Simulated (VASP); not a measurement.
These are PBEsol GGA, VASP's PBE PAW potentials (set 64) (plane waves; VASP) values and carry that method's errors.

The input files of a VASP run:

### INCAR
```
SYSTEM = Bi
PREC = Accurate
ENCUT = 400
EDIFF = 1E-7
NELM = 100
ALGO = Normal
LREAL = .FALSE.
LASPH = .TRUE.
ISMEAR = 0
SIGMA = 0.05
GGA = PS
LMAXMIX = 4
LWAVE = .FALSE.
LCHARG = .FALSE.
LORBIT = 11
ICHARG = 11
```

**KPOINTS**
```
k-points along high-symmetry lines
15
Line-mode
Reciprocal
  0.000000   0.000000   0.000000 ! GAMMA
  0.500000  -0.500000   0.500000 ! H

  0.500000  -0.500000   0.500000 ! H
  0.000000   0.000000   0.500000 ! N

  0.000000   0.000000   0.500000 ! N
  0.000000   0.000000   0.000000 ! GAMMA

  0.000000   0.000000   0.000000 ! GAMMA
  0.250000   0.250000   0.250000 ! P

  0.250000   0.250000   0.250000 ! P
  0.500000  -0.500000   0.500000 ! H

  0.250000   0.250000   0.250000 ! P
  0.000000   0.000000   0.500000 ! N
```

POSCAR:
```
Bi
1
   -1.9529180855     1.9529180855     1.9529180855
    1.9529180855    -1.9529180855     1.9529180855
    1.9529180855     1.9529180855    -1.9529180855
Bi
1
Direct
  1.0000000000   0.0000000000   0.0000000000
```

POTCAR, in this order: Bi_d (PBE.64 set). Program: vasp_std. Read from the step before: CHGCAR.

Output of the run:

File OSZICAR:
```
       N       E                     dE             d eps       ncg     rms          rms(c)
DAV:   1     0.941858636433E+02    0.94186E+02   -0.70976E+03  2024   0.131E+03
DAV:   2     0.328958869601E+00   -0.93857E+02   -0.91226E+02  2031   0.326E+02
DAV:   3    -0.427061554773E+01   -0.45996E+01   -0.45716E+01  2338   0.825E+01
DAV:   4    -0.436992210261E+01   -0.99307E-01   -0.99153E-01  2402   0.126E+01
DAV:   5    -0.437377943449E+01   -0.38573E-02   -0.38570E-02  2533   0.211E+00
DAV:   6    -0.437397212258E+01   -0.19269E-03   -0.19269E-03  2682   0.392E-01
DAV:   7    -0.437397486132E+01   -0.27387E-05   -0.27387E-05  2607   0.415E-02
DAV:   8    -0.437397489072E+01   -0.29399E-07   -0.29267E-07  2033   0.506E-03
   1 F= -.43739749E+01 E0= -.43735279E+01  d E =-.893947E-03
```

File OUTCAR:
```
 val. band max:        7.7196352875   @ k =   0.4464  -0.3393   0.4464

 cond. band min:       7.7745818898   @ k =   0.2500  -0.2500   0.5000



 k-point     1 :       0.0000    0.0000    0.0000
  band No.  band energies     occupation
      1     -14.6843      2.00000
      2     -14.6843      2.00000
      3     -14.6843      2.00000
      4     -14.5344      2.00000
      5     -14.5344      2.00000
      6      -5.5430      2.00000
      7      13.7377      0.00000
      8      13.7377      0.00000
      9      13.7377      0.00000
     10      17.9821      0.00000
     11      18.7844      0.00000

 k-point     2 :       0.0357   -0.0357    0.0357
  band No.  band energies     occupation
      1     -14.6823      2.00000
      2     -14.6823      2.00000
      3     -14.6815      2.00000
      4     -14.5364      2.00000
      5     -14.5340      2.00000
      6      -5.4939      2.00000
      7      13.2781      0.00000
      8      13.5714      0.00000
      9      13.5714      0.00000
     10      18.3433      0.00000
     11      18.5603      0.00000

 k-point     3 :       0.0714   -0.0714    0.0714
  band No.  band energies     occupation
      1     -14.6762      2.00000
      2     -14.6762      2.00000
      3     -14.6733      2.00000
      4     -14.5423      2.00000
      5     -14.5334      2.00000
      6      -5.3468      2.00000
      7      12.2823      0.00000
      8      13.1010      0.00000
      9      13.1010      0.00000
     10      17.4901      0.00000
     11      18.3491      0.00000

 k-point     4 :       0.1071   -0.1071    0.1071
  band No.  band energies     occupation
      1     -14.6662      2.00000
      2     -14.6662      2.00000
      3     -14.6599      2.00000
      4     -14.5519      2.00000
      5     -14.5335      2.00000
      6      -5.1030      2.00000
      7      11.1618      0.00000
      8      12.4107      0.00000
      9      12.4107      0.00000
     10      16.6029      0.00000
...
```

This bcc Bi is a metal, with an odd number of electrons (15) in the cell: the band edges printed above are only the levels on the path next to the Fermi level, and their difference is no band gap. The density is held fixed in this step, so its total energy and stress have no physical meaning. Unless said otherwise, spin-orbit coupling is left out, though it shifts the bands of the heavy elements here.

The structure was generated: Bi was put into the bcc type (Im-3m), which need not be its known phase. It was relaxed first, which changed the volume by -6 %.
